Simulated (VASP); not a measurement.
The system is CuF.

```xyz
2
Lattice="2.4710 0.0000 0.0000 0.0000 2.4710 0.0000 0.0000 0.0000 3.4165" Properties=species:S:1:pos:R:3 pbc="T T T"
Cu    0.0000    0.0000    0.0000
F     1.2355    1.2355    1.7083
```

The cell was built by a generator and needn't be a form met in nature.

```yaml
Program: VASP 6.6.1
Task: relaxation of cell and atoms
Functional: r2SCAN
Potentials_or_basis: VASP PAW PBE potentials, release 64 (Cu, F)
Cutoff: 600 eV
k_mesh: 11 × 11 × 8
Occupations: gaussian, width 0.05 eV
Spin: no spin polarisation
```

At the start: pressure -2.2 GPa; volume 10.43 Å³/atom.

**Question.** How do energy, volume and symmetry change on relaxing?

**Answer.** Over 11 steps the energy falls by 129.3 meV/atom and the volume is 10.27 Å³/atom (-1.6 %); space group Pm-3m (No. 221, to 0.05 Å).

Step by step:
```csv
step,energy change (eV),largest force (eV/Å),pressure (GPa),volume (Å³)
1,0.0000,0.0000,-2.15,20.86
2,-0.1464,0.0000,0.42,20.39
3,-0.2080,0.0000,3.82,19.91
4,-0.1901,0.0000,13.45,18.74
5,-0.2391,0.0000,1.75,20.20
6,-0.2407,0.0000,3.34,19.98
7,-0.2522,0.0000,1.68,20.22
8,-0.2581,0.0000,-0.11,20.53
9,-0.2584,0.0000,-0.53,20.61
10,-0.2584,0.0000,-0.61,20.62
11,-0.2587,0.0000,-0.06,20.53
```

Final structure:
```
Cu F
1.0
     2.73303    0.00000    0.00000
     0.00000    2.73303    0.00000
     0.00000    0.00000    2.74887
Cu F
1 1
Direct
  0.00000 0.00000 0.00000
  0.50000 0.50000 0.50000
```

Caveat: the PAW data sets were made with another functional, which shifts forces and pressure a little; the run has no spin polarisation.

The r2SCAN cell relaxation behind this (2 atoms in its input) took 9.9 min (wall time) on one MPI rank of Intel Xeon Platinum 8559C (Emerald Rapids). The command was `mpirun -np 1 vasp_std > vasp.out`. The host was shared, so the time is rough.
